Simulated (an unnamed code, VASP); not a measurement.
# Cross-check of TiTe2 between VASP and the unnamed code

One calculation is typed for both programs; each brings its own data sets. How far apart do they land? The cell is taken from a series of runs on this material, whose earlier steps may have relaxed, scaled, displaced or heated it; both programs get it as it stands.

Method: plane waves, with VASP 6.6.1 beside it; PBE, in the unnamed code.

## 1. Set-up

The cell holds 3 atoms: 1 Ti and 2 Te. Cell: a = 3.867 Å, b = 3.782 Å, c = 30.424 Å, α = 90.0°, β = 90.0°, γ = 120.7°. Vacuum lies along c.

Coordinates:

```xyz
3
Lattice="3.8666 0.0000 0.0000 -1.9333 3.2510 0.0000 0.0000 0.0000 30.4240" Properties=species:S:1:pos:R:3
Ti    0.0000    0.0000   10.0000
Te    0.0000    2.1831   11.7172
Te    1.9333    1.0680    8.2828
```

## 2. VASP: zone-centre phonons, PBE, pair 1

Second derivatives magnify differences that forces hide, and they need a tight electronic threshold.

Lines of VASP's logs that name or quote its potential files are left out.

INCAR

```
SYSTEM = TiTe2
PREC = Accurate
ENCUT = 500
EDIFF = 1E-08
NELM = 120
ISMEAR = 1
SIGMA = 0.2
LREAL = .FALSE.
ALGO = Normal
GGA = PE
NBANDS = 18
LASPH = .TRUE.
LORBIT = 11
LWAVE = .FALSE.
LCHARG = .FALSE.
ISIF = 2
IBRION = 8
GGA_COMPAT = .FALSE.
NELMDL = -8
KPAR = 2
```

POSCAR

```
TiTe2
1.0
    3.8666075413      0.0000000000      0.0000000000
   -1.9333037706      3.2510488906      0.0000000000
    0.0000000000      0.0000000000     30.4240000000
Ti Te
1 2
Direct
    0.0000000000      0.0000000000      0.3286878780
    0.3357516009      0.6715032018      0.3851292806
    0.6642483991      0.3284967982      0.2722464754
```

KPOINTS

```
Automatic mesh
0
Gamma
12 12 1
0 0 0
```

The projector-augmented-wave data sets are Ti_sv and Te (PBE family, release 64).

On the command line:

```
$ mpirun -np 2 vasp_std
```

Numbers of over 12 decimals in the logs are rounded to 6 here.

The program printed:

```text
[banner, memory and clock lines left out]
running    2 mpi-ranks, on    1 nodes
 distrk:  each k-point on    1 cores,    2 groups
 distr:  one band on    1 cores,    1 groups

 POSCAR found type information on POSCAR TiTe
 POSCAR found :  2 types and       3 ions
 LDA part: xc-table for (Slater+PW92), standard interpolation
 POSCAR, INCAR and KPOINTS ok, starting setup
 FFT: planning ... GRIDC
 FFT: planning ... GRID_SOFT
 FFT: planning ... GRID
 WAVECAR not read
 entering main loop
       N       E                     dE             d eps       ncg     rms          rms(c)
DAV:   1     0.147109528808E+03    0.14711E+03   -0.98266E+03  1892   0.928E+02
DAV:   2     0.113499581755E+01   -0.14597E+03   -0.14310E+03  2044   0.220E+02
DAV:   3    -0.174893657868E+02   -0.18624E+02   -0.18522E+02  2856   0.709E+01
DAV:   4    -0.185715548160E+02   -0.10822E+01   -0.10778E+01  2096   0.168E+01
DAV:   5    -0.186797725936E+02   -0.10822E+00   -0.10815E+00  2454   0.417E+00
DAV:   6    -0.186807619855E+02   -0.98939E-03   -0.98927E-03  2192   0.516E-01
DAV:   7    -0.186807911086E+02   -0.29123E-04   -0.29122E-04  2386   0.802E-02
DAV:   8    -0.186807913590E+02   -0.25035E-06   -0.25042E-06  2214   0.817E-03    0.119E+01
DAV:   9    -0.188334182234E+02   -0.15263E+00   -0.42484E+01  1810   0.405E+01    0.171E+01
DAV:  10    -0.167120557327E+02    0.21214E+01   -0.49527E+01  1978   0.392E+01    0.663E+00
DAV:  11    -0.162894178319E+02    0.42264E+00   -0.14625E+00  1728   0.818E+00    0.297E+00
DAV:  12    -0.161958145367E+02    0.93603E-01   -0.13224E+00  2174   0.740E+00    0.178E+00
DAV:  13    -0.161874249959E+02    0.83895E-02   -0.47469E-01  1874   0.506E+00    0.110E+00
DAV:  14    -0.161722867324E+02    0.15138E-01   -0.12190E-01  1790   0.256E+00    0.318E-01
[...]
DAV:  26    -0.161717769043E+02   -0.17397E-05   -0.58841E-08  1718   0.119E-03    0.107E-03
DAV:  27    -0.161717785372E+02   -0.16328E-05   -0.13404E-08  1548   0.616E-04    0.395E-04
DAV:  28    -0.161717794884E+02   -0.95123E-06   -0.30312E-08  1432   0.108E-03    0.514E-04
DAV:  29    -0.161717800805E+02   -0.59210E-06   -0.60649E-09  1484   0.379E-04    0.192E-04
DAV:  30    -0.161717803776E+02   -0.29706E-06   -0.39006E-09  1362   0.233E-04    0.119E-04
DAV:  31    -0.161717804110E+02   -0.33413E-07    0.33718E-10  1280   0.122E-04    0.370E-05
DAV:  32    -0.161717804365E+02   -0.25494E-07    0.42487E-10  1186   0.816E-05    0.264E-05
DAV:  33    -0.161717804418E+02   -0.52983E-08    0.67966E-10  1002   0.343E-05
   1 F= -.16171780E+02 E0= -.16172977E+02  d E =0.358917E-02
 Linear response reoptimize wavefunctions to high precision
DAV:   1    -0.161717804446E+02   -0.28663E-08    0.69687E-10  1146   0.187E-05
DAV:   2    -0.161717804447E+02   -0.32742E-10    0.70833E-10   988   0.897E-06
 Linear response DOF=           6
 Linear response progress:
  Degree of freedom:   1/  6
       N       E                     dE             d eps       ncg     rms          rms(c)
RMM:   1    -0.746051765872E+00   -0.74605E+00    0.11507E+01  1567   0.135E+02
RMM:   2    -0.702816324299E+00    0.43235E-01   -0.44713E-01  2674   0.511E+00    0.210E-01
RMM:   3    -0.699876391991E+00    0.29399E-02   -0.23587E-02  3029   0.110E+00    0.109E-01
RMM:   4    -0.700218524317E+00   -0.34213E-03   -0.15745E-02  3558   0.489E-01    0.390E-02
RMM:   5    -0.701504087186E+00   -0.12856E-02   -0.95841E-04  3688   0.162E-01    0.191E-02
RMM:   6    -0.702141716707E+00   -0.63763E-03   -0.27608E-04  3522   0.760E-02    0.153E-02
RMM:   7    -0.702189455735E+00   -0.47739E-04   -0.57511E-05  3520   0.387E-02    0.279E-03
RMM:   8    -0.702142434144E+00    0.47022E-04   -0.22964E-05  3940   0.187E-02    0.115E-03
RMM:   9    -0.702166870340E+00   -0.24436E-04   -0.10614E-05  3937   0.925E-03    0.381E-04
RMM:  10    -0.702166747241E+00    0.12310E-06   -0.69239E-06  4079   0.521E-03    0.240E-04
RMM:  11    -0.702175917611E+00   -0.91704E-05   -0.49340E-06  3946   0.336E-03    0.869E-05
[...]
Linear response progress:
  Degree of freedom:   2/  6
       N       E                     dE             d eps       ncg     rms          rms(c)
RMM:   1    -0.743982735224E+00   -0.74398E+00    0.11632E+01  1559   0.136E+02
RMM:   2    -0.700174271256E+00    0.43808E-01   -0.45021E-01  2736   0.534E+00    0.204E-01
RMM:   3    -0.697017187909E+00    0.31571E-02   -0.21404E-02  3051   0.110E+00    0.107E-01
RMM:   4    -0.697135803734E+00   -0.11862E-03   -0.14465E-02  3659   0.497E-01    0.391E-02
RMM:   5    -0.698057253140E+00   -0.92145E-03   -0.97934E-04  3673   0.165E-01    0.311E-02
RMM:   6    -0.698625658358E+00   -0.56841E-03   -0.26902E-04  3417   0.811E-02    0.178E-02
RMM:   7    -0.699075482312E+00   -0.44982E-03   -0.60224E-05  3567   0.436E-02    0.488E-03
RMM:   8    -0.698915387340E+00    0.16009E-03   -0.19678E-05  3966   0.210E-02    0.162E-03
RMM:   9    -0.698934914508E+00   -0.19527E-04   -0.65636E-06  4087   0.954E-03    0.772E-04
RMM:  10    -0.698947871365E+00   -0.12957E-04   -0.48802E-06  4192   0.494E-03    0.361E-04
RMM:  11    -0.698956936206E+00   -0.90648E-05   -0.26009E-06  4040   0.298E-03    0.153E-04
RMM:  12    -0.698961977936E+00   -0.50417E-05   -0.23961E-06  4068   0.187E-03    0.979E-05
RMM:  13    -0.698959551303E+00    0.24266E-05   -0.19552E-06  4156   0.130E-03    0.629E-05
[...]
RMM:   9    -0.733728165145E+00   -0.80145E-05   -0.34804E-05  3686   0.133E-02    0.936E-04
RMM:  10    -0.733759128971E+00   -0.30964E-04   -0.26624E-05  3789   0.973E-03    0.326E-04
RMM:  11    -0.733759115275E+00    0.13696E-07   -0.24919E-05  3907   0.736E-03    0.191E-04
RMM:  12    -0.733755228845E+00    0.38864E-05   -0.19574E-05  3838   0.607E-03    0.978E-05
RMM:  13    -0.733756105292E+00   -0.87645E-06   -0.15601E-05  3551   0.530E-03    0.695E-05
RMM:  14    -0.733756582822E+00   -0.47753E-06   -0.12973E-05  3935   0.441E-03    0.130E-04
RMM:  15    -0.733756451711E+00    0.13111E-06   -0.10102E-05  4123   0.379E-03    0.277E-04
RMM:  16    -0.733757336051E+00   -0.88434E-06   -0.80924E-06  3574   0.343E-03    0.327E-04
RMM:  17    -0.733757802403E+00   -0.46635E-06   -0.62051E-06  3711   0.300E-03    0.370E-04
RMM:  18    -0.733757676937E+00    0.12547E-06   -0.56232E-06  3751   0.270E-03    0.386E-04
RMM:  19    -0.733757640420E+00    0.36516E-07   -0.47207E-06  3575   0.247E-03    0.413E-04
RMM:  20    -0.733757405352E+00    0.23507E-06   -0.37829E-06  3508   0.233E-03    0.375E-04
 first order change of Fermi-energy  -0.55678E-03
 force on displaced ion       1 direction 3 :  -0.000  -0.413  -9.404
 Linear response progress:
  Degree of freedom:   4/  6
       N       E                     dE             d eps       ncg     rms          rms(c)
RMM:   1    -0.432586599277E-01   -0.43259E-01    0.16980E-02  6407   0.107E+00
RMM:   2    -0.419641940515E-01    0.12945E-02   -0.41466E-03  5485   0.336E-01    0.713E-02
RMM:   3    -0.421546546815E-01   -0.19046E-03   -0.71142E-04  6100   0.124E-01    0.398E-02
RMM:   4    -0.422333856182E-01   -0.78731E-04   -0.14424E-04  6690   0.515E-02    0.318E-02
RMM:   5    -0.423761869922E-01   -0.14280E-03   -0.40444E-05  5920   0.346E-02    0.579E-03
RMM:   6    -0.423709544071E-01    0.52326E-05   -0.11975E-05  6347   0.151E-02    0.435E-03
RMM:   7    -0.423688845792E-01    0.20698E-05   -0.30657E-06  6318   0.788E-03    0.245E-03
RMM:   8    -0.423664539621E-01    0.24306E-05   -0.39244E-07  6371   0.421E-03    0.512E-04
RMM:   9    -0.423671619031E-01   -0.70794E-06   -0.32830E-06  7043   0.203E-03    0.304E-04
RMM:  10    -0.423673517933E-01   -0.18989E-06    0.14932E-06  7152   0.939E-04    0.112E-04
RMM:  11    -0.423674088233E-01   -0.57030E-07   -0.65121E-07  7027   0.503E-04    0.466E-05
RMM:  12    -0.423673124893E-01    0.96334E-07    0.65138E-07  7159   0.280E-04    0.222E-05
RMM:  13    -0.423673372929E-01   -0.24804E-07   -0.36931E-07  7130   0.157E-04    0.191E-05
RMM:  14    -0.423673551545E-01   -0.17862E-07    0.23106E-07  6942   0.918E-05    0.368E-06
RMM:  15    -0.423673533024E-01    0.18521E-08   -0.39448E-08  7211   0.553E-05    0.303E-06
 first order change of Fermi-energy  -0.77770E-03
 force on displaced ion       2 direction 1 :  -2.778  -0.001  -0.001
 Linear response progress:
  Degree of freedom:   5/  6
       N       E                     dE             d eps       ncg     rms          rms(c)
RMM:   1    -0.427742994031E-01   -0.42774E-01    0.13550E-02  3743   0.107E+00
RMM:   2    -0.413106215920E-01    0.14637E-02   -0.40451E-03  3255   0.334E-01    0.694E-02
RMM:   3    -0.414992635769E-01   -0.18864E-03   -0.70631E-04  3516   0.124E-01    0.384E-02
RMM:   4    -0.415780870079E-01   -0.78823E-04   -0.14758E-04  3638   0.565E-02    0.312E-02
RMM:   5    -0.416406663117E-01   -0.62579E-04   -0.44033E-05  3217   0.453E-02    0.289E-02
RMM:   6    -0.417106833718E-01   -0.70017E-04   -0.23186E-05  3045   0.362E-02    0.492E-03
RMM:   7    -0.417062503472E-01    0.44330E-05   -0.90007E-06  3942   0.147E-02    0.279E-03
RMM:   8    -0.417034886427E-01    0.27617E-05   -0.28925E-06  3979   0.541E-03    0.915E-04
RMM:   9    -0.417034460361E-01    0.42607E-07   -0.15021E-06  3985   0.244E-03    0.369E-04
RMM:  10    -0.417033142471E-01    0.13179E-06   -0.22806E-06  4031   0.119E-03    0.176E-04
RMM:  11    -0.417034509941E-01   -0.13675E-06    0.96940E-07  4150   0.594E-04    0.756E-05
RMM:  12    -0.417034498334E-01    0.11607E-08   -0.48079E-07  4178   0.319E-04    0.374E-05
RMM:  13    -0.417034061939E-01    0.43639E-07    0.18722E-07  4067   0.172E-04    0.119E-05
RMM:  14    -0.417034083335E-01   -0.21396E-08   -0.22950E-07  4205   0.988E-05    0.105E-05
RMM:  15    -0.417034258937E-01   -0.17560E-07    0.40251E-08  4101   0.596E-05    0.356E-06
RMM:  16    -0.417034258910E-01    0.26470E-11   -0.70263E-08  4226   0.382E-05    0.196E-06
 first order change of Fermi-energy   0.24868E-03
 force on displaced ion       2 direction 2 :  -0.000  -2.762  -0.195
 Linear response progress:
  Degree of freedom:   6/  6
       N       E                     dE             d eps       ncg     rms          rms(c)
RMM:   1    -0.809714506058E-01   -0.80971E-01    0.34384E-02  3704   0.120E+00
RMM:   2    -0.793118462669E-01    0.16596E-02   -0.47671E-03  3352   0.356E-01    0.117E-01
RMM:   3    -0.795165009161E-01   -0.20465E-03   -0.90580E-04  3069   0.208E-01    0.115E-01
RMM:   4    -0.794247356645E-01    0.91765E-04   -0.41861E-04  2989   0.160E-01    0.517E-02
RMM:   5    -0.794376459167E-01   -0.12910E-04   -0.11608E-04  3313   0.661E-02    0.375E-02
RMM:   6    -0.794914820389E-01   -0.53836E-04   -0.40807E-05  3315   0.446E-02    0.939E-03
RMM:   7    -0.794884869414E-01    0.29951E-05   -0.14125E-05  3791   0.209E-02    0.556E-03
RMM:   8    -0.794878917135E-01    0.59523E-06   -0.51854E-06  4002   0.101E-02    0.277E-03
RMM:   9    -0.794875429093E-01    0.34880E-06   -0.34386E-06  3911   0.479E-03    0.129E-03
RMM:  10    -0.794886991873E-01   -0.11563E-05   -0.24613E-06  4009   0.228E-03    0.682E-04
RMM:  11    -0.794891783713E-01   -0.47918E-06    0.14746E-06  3604   0.159E-03    0.625E-04
RMM:  12    -0.794890128134E-01    0.16556E-06   -0.97187E-07  3886   0.809E-04    0.121E-04
RMM:  13    -0.794891442467E-01   -0.13143E-06   -0.81803E-07  3772   0.426E-04    0.406E-05
RMM:  14    -0.794894016992E-01   -0.25745E-06   -0.58400E-07  3696   0.283E-04    0.674E-05
RMM:  15    -0.794895868997E-01   -0.18520E-06   -0.50938E-07  3805   0.170E-04    0.448E-05
RMM:  16    -0.794896815396E-01   -0.94640E-07   -0.11422E-07  3860   0.102E-04    0.275E-05
RMM:  17    -0.794897282669E-01   -0.46727E-07   -0.11717E-07  3640   0.844E-05    0.137E-05
RMM:  18    -0.794897221263E-01    0.61405E-08   -0.16717E-08  3999   0.489E-05    0.874E-06
 first order change of Fermi-energy   0.17303E+00
 force on displaced ion       2 direction 3 :  -0.000  -0.186  -6.424
 Linear response finished
```

OUTCAR, selected parts (step 2):

```text
ion  position               nearest neighbor table
   1  0.000  0.000  0.329-   3 2.78   2 2.78   3 2.80   2 2.80   3 2.80   2 2.80
   2  0.336  0.672  0.385-   1 2.78   1 2.80   1 2.80
   3  0.664  0.328  0.272-   1 2.78   1 2.80   1 2.80

  LATTYP: Found a base centered orthorhombic cell.
 ALAT       =     3.8666075413
 B/A-ratio  =     1.6816027258
 C/A-ratio  =     7.8683961781

 Subroutine GETGRP returns: Found  4 space group operations
 (whereof  2 operations were pure point group operations)

The static configuration has the point symmetry C_1h.
 The point group associated with its full space group is C_2h.

 Found     43 irreducible k-points:

   k-points           NKPTS =     43   k-points in BZ     NKDIM =     43   number of bands    NBANDS=     18

   dimension x,y,z NGX =    28 NGY =   28 NGZ =  224
   dimension x,y,z NGXF=    56 NGYF=   56 NGZF=  448

   ENCUT  =  500.0 eV  36.75 Ry    6.06 a.u.   7.05  6.90 55.47*2*pi/ulx,y,z

   NELECT =      24.0000    total number of electrons

 k-points in reciprocal lattice and weights: Automatic mesh
   0.00000000  0.00000000  0.00000000       0.007
   0.08333333 -0.00000000  0.00000000       0.028
   0.16666667 -0.00000000  0.00000000       0.028
   0.25000000  0.00000000  0.00000000       0.028
   0.33333333 -0.00000000  0.00000000       0.028
   0.41666667 -0.00000000  0.00000000       0.028
   0.50000000  0.00000000  0.00000000       0.014
   0.00000000  0.08333333  0.00000000       0.014
   0.08333333  0.08333333  0.00000000       0.028
[...]
0.16666667  0.41666667  0.00000000       0.014
   0.00000000  0.50000000  0.00000000       0.007

 average (electrostatic) potential at core
       1 -84.1416       2 -96.4583       3 -96.4583

  Total       -1.0042905     -0.2452929      0.0167426     -0.0000000      0.0004560      0.0000000
  in kB       -4.2072665     -1.0276038      0.0701397     -0.0000000      0.0019104      0.0000000
  external PRESSURE =      -1.7215769 kB  Pullay stress =       0.0000000 kB

  energy-cutoff  :      500.00
  volume of cell :      382.45
      direct lattice vectors                 reciprocal lattice vectors
     3.866607541  0.000000000  0.000000000     0.258624644  0.153796518  0.000000000
    -1.933303771  3.251048891  0.000000000     0.000000000  0.307593036  0.000000000
     0.000000000  0.000000000 30.424000000     0.000000000  0.000000000  0.032868788

 POSITION                                       TOTAL-FORCE (eV/Angst)
 -----------------------------------------------------------------------------------
      0.00000      0.00000     10.00000         0.000000      0.000000      0.000000
      0.00000      2.18309     11.71717         0.000000      0.000320      0.008509
      1.93330      1.06796      8.28283        -0.000000     -0.000320     -0.008509
 -----------------------------------------------------------------------------------
    total drift:                                0.000000     -0.000000     -0.000034

 Eigenvectors and eigenvalues of the dynamical matrix
 ----------------------------------------------------

   1 f  =    7.561405 THz    47.509710 2PiTHz  252.221328 cm-1    31.271445 meV
             X         Y         Z           dx          dy          dz
      0.000000  0.000000 10.000000     0.000000    0.058545    0.915687
      0.000000  2.183090 11.717173    -0.000000   -0.018158   -0.280562
      1.933304  1.067959  8.282827    -0.000000   -0.018158   -0.280562

   2 f  =    4.375595 THz    27.492671 2PiTHz  145.954123 cm-1    18.095997 meV
             X         Y         Z           dx          dy          dz
      0.000000  0.000000 10.000000     0.918653    0.000000   -0.000000
      0.000000  2.183090 11.717173    -0.279353   -0.000000    0.000000
      1.933304  1.067959  8.282827    -0.279353   -0.000000    0.000000

   3 f  =    4.206810 THz    26.432164 2PiTHz  140.324063 cm-1    17.397959 meV
             X         Y         Z           dx          dy          dz
      0.000000  0.000000 10.000000    -0.000000    0.914592   -0.058745
      0.000000  2.183090 11.717173     0.000000   -0.282342    0.017832
      1.933304  1.067959  8.282827     0.000000   -0.282342    0.017832

   4 f  =    3.950851 THz    24.823927 2PiTHz  131.786194 cm-1    16.339398 meV
             X         Y         Z           dx          dy          dz
      0.000000  0.000000 10.000000     0.000000   -0.000000    0.000000
      0.000000  2.183090 11.717173    -0.000000   -0.029249   -0.706502
      1.933304  1.067959  8.282827     0.000000    0.029249    0.706502

   5 f  =    2.776053 THz    17.442457 2PiTHz   92.599171 cm-1    11.480829 meV
             X         Y         Z           dx          dy          dz
      0.000000  0.000000 10.000000     0.000000    0.000000    0.000000
      0.000000  2.183090 11.717173    -0.000000   -0.706502    0.029249
      1.933304  1.067959  8.282827     0.000000    0.706502   -0.029249

   6 f  =    2.766802 THz    17.384331 2PiTHz   92.290590 cm-1    11.442570 meV
             X         Y         Z           dx          dy          dz
      0.000000  0.000000 10.000000     0.000000    0.000000    0.000000
      0.000000  2.183090 11.717173     0.707107   -0.000000    0.000000
      1.933304  1.067959  8.282827    -0.707107    0.000000   -0.000000

   7 f/i=    0.000836 THz     0.005252 2PiTHz    0.027883 cm-1     0.003457 meV
             X         Y         Z           dx          dy          dz
      0.000000  0.000000 10.000000     0.000000    0.033846   -0.396125
      0.000000  2.183090 11.717173     0.000000    0.055200   -0.646469
      1.933304  1.067959  8.282827     0.000000    0.055200   -0.646469

   8 f/i=    0.011439 THz     0.071874 2PiTHz    0.381569 cm-1     0.047309 meV
             X         Y         Z           dx          dy          dz
      0.000000  0.000000 10.000000     0.395064   -0.000000   -0.000000
      0.000000  2.183090 11.717173     0.649586   -0.000000   -0.000000
      1.933304  1.067959  8.282827     0.649586   -0.000000   -0.000000

   9 f/i=    0.012360 THz     0.077662 2PiTHz    0.412296 cm-1     0.051118 meV
             X         Y         Z           dx          dy          dz
      0.000000  0.000000 10.000000    -0.000000   -0.398683   -0.033928
      0.000000  2.183090 11.717173    -0.000000   -0.645683   -0.055174
      1.933304  1.067959  8.282827    -0.000000   -0.645683   -0.055174

 ELASTIC MODULI CONTR FROM IONIC RELAXATION (kBar)
 Direction    XX          YY          ZZ          XY          YZ          ZX
 --------------------------------------------------------------------------------
 XX         -57.2744    -40.0088    -98.6412     -0.0000     28.9226      0.0000
 YY         -40.0088    -61.5385   -101.2316     -0.0000    -36.3481     -0.0000
 ZZ         -98.6412   -101.2316   -200.9950     -0.0000     -4.6111     -0.0000
 XY          -0.0000     -0.0000     -0.0000    -11.1435     -0.0000     30.8251
 YZ          28.9226    -36.3481     -4.6111     -0.0000   -109.8142     -0.0000
 ZX           0.0000     -0.0000     -0.0000     30.8251     -0.0000    -85.2678
 --------------------------------------------------------------------------------
```

This run has no spin polarisation, so a moment on Ti, if there is one, isn't seen.

(Part 1 of 2 ends here.)

[Lines on the potential files, build, host, timing and source positions are cut from VASP's logs without a mark.]

[Logs are printed without paths, hosts, clocks, repeated set-up lines and the standing remarks that a program may print on its own settings, such as how far it seeks lower states.]

[Hosts, paths, dates, database ids (printed as entryN), source tags and the programs' standing remarks are cut or masked in the printed files.]

[VASP runs that did not converge can be left out without a line of their own.]
